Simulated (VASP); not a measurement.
Input of a VASP 6.6.1 run:

File INCAR:

```
PREC = Accurate
ENCUT = 600
EDIFF = 1E-7
ISMEAR = -1
SIGMA = 0.05
LREAL = False
LASPH = True
NELM = 60
ALGO = Fast
ISIF = 2
LWAVE = False
LCHARG = False
LMAXMIX = 4
GGA = PE
NBANDS = 15
```

KPOINTS

```
regular mesh
0
Gamma
  7 7 7
```

The input POSCAR:

```
CsRe
1.0
    0.0000000000      3.4223023900      3.4223023900
    3.4223023900      0.0000000000      3.4223023900
    3.4223023900      3.4223023900      0.0000000000
Cs Re
1 1
Direct
    0.2500000000      0.2500000000      0.2500000000
    0.5000000000      0.5000000000      0.5000000000
```

The input KPOINTS_OPT:

```
path GXWKGLUWLK,UX
20
line-mode
reciprocal
 0.0000000000  0.0000000000  0.0000000000  G
 0.5000000000  0.0000000000  0.5000000000  X

 0.5000000000  0.0000000000  0.5000000000  X
 0.5000000000  0.2500000000  0.7500000000  W

 0.5000000000  0.2500000000  0.7500000000  W
 0.3750000000  0.3750000000  0.7500000000  K

 0.3750000000  0.3750000000  0.7500000000  K
 0.0000000000  0.0000000000  0.0000000000  G

 0.0000000000  0.0000000000  0.0000000000  G
 0.5000000000  0.5000000000  0.5000000000  L

 0.5000000000  0.5000000000  0.5000000000  L
 0.6250000000  0.2500000000  0.6250000000  U

 0.6250000000  0.2500000000  0.6250000000  U
 0.5000000000  0.2500000000  0.7500000000  W

 0.5000000000  0.2500000000  0.7500000000  W
 0.5000000000  0.5000000000  0.5000000000  L

 0.5000000000  0.5000000000  0.5000000000  L
 0.3750000000  0.3750000000  0.7500000000  K

 0.6250000000  0.2500000000  0.6250000000  U
 0.5000000000  0.0000000000  0.5000000000  X
```

Potentials or basis: VASP PAW PBE potentials, release 54 (Cs_sv, Re).

The run is started by

```sh
$ cat potpaw_PBE.54/Cs_sv/POTCAR potpaw_PBE.54/Re/POTCAR > POTCAR
$ mpirun -np 1 vasp_std > vasp.out
```

Question: Predict the band gap along the path.

Answer: None (metal or under the smearing width).

Question: Predict the pressure.

Answer: -0.8 GPa.

Levels at the corners of the path, in eV from the Fermi level:
| point | band 6 | band 7 | band 8 | band 9 | band 10 | band 11 |
| --- | --- | --- | --- | --- | --- | --- |
| Γ | -0.62 | -0.62 | 0.48 | 0.48 | 0.48 | 3.40 |
| X | -0.99 | -0.18 | -0.18 | -0.13 | 0.89 | 1.99 |
| X | -0.99 | -0.18 | -0.18 | -0.13 | 0.89 | 1.99 |
| W | -0.92 | -0.41 | -0.07 | 0.29 | 0.55 | 3.01 |
| W | -0.92 | -0.41 | -0.07 | 0.29 | 0.55 | 3.01 |
| K | -0.77 | -0.48 | -0.04 | 0.13 | 0.58 | 2.52 |
| K | -0.77 | -0.48 | -0.04 | 0.13 | 0.58 | 2.52 |
| Γ | -0.62 | -0.62 | 0.48 | 0.48 | 0.48 | 3.40 |
| Γ | -0.62 | -0.62 | 0.48 | 0.48 | 0.48 | 3.40 |
| L | -0.50 | -0.50 | -0.50 | 0.04 | 0.04 | 2.80 |
| L | -0.50 | -0.50 | -0.50 | 0.04 | 0.04 | 2.80 |
| U | -0.77 | -0.48 | -0.04 | 0.13 | 0.58 | 2.52 |
| U | -0.77 | -0.48 | -0.04 | 0.13 | 0.58 | 2.52 |
| W | -0.92 | -0.41 | -0.07 | 0.29 | 0.55 | 3.01 |
| W | -0.92 | -0.41 | -0.07 | 0.29 | 0.55 | 3.01 |
| L | -0.50 | -0.50 | -0.50 | 0.04 | 0.04 | 2.80 |
| L | -0.50 | -0.50 | -0.50 | 0.04 | 0.04 | 2.80 |
| K | -0.77 | -0.48 | -0.04 | 0.13 | 0.58 | 2.52 |
| U | -0.77 | -0.48 | -0.04 | 0.13 | 0.58 | 2.52 |
| X | -0.99 | -0.18 | -0.18 | -0.13 | 0.89 | 1.99 |

Caveat: spin-orbit coupling is left out, which moves the levels of the heavy elements.

The PBE band structure behind this (2 atoms in its input) took 4 min of wall time on one MPI rank of Intel Xeon Platinum 8488C (Sapphire Rapids). The host was shared with other jobs, which can slow a run.
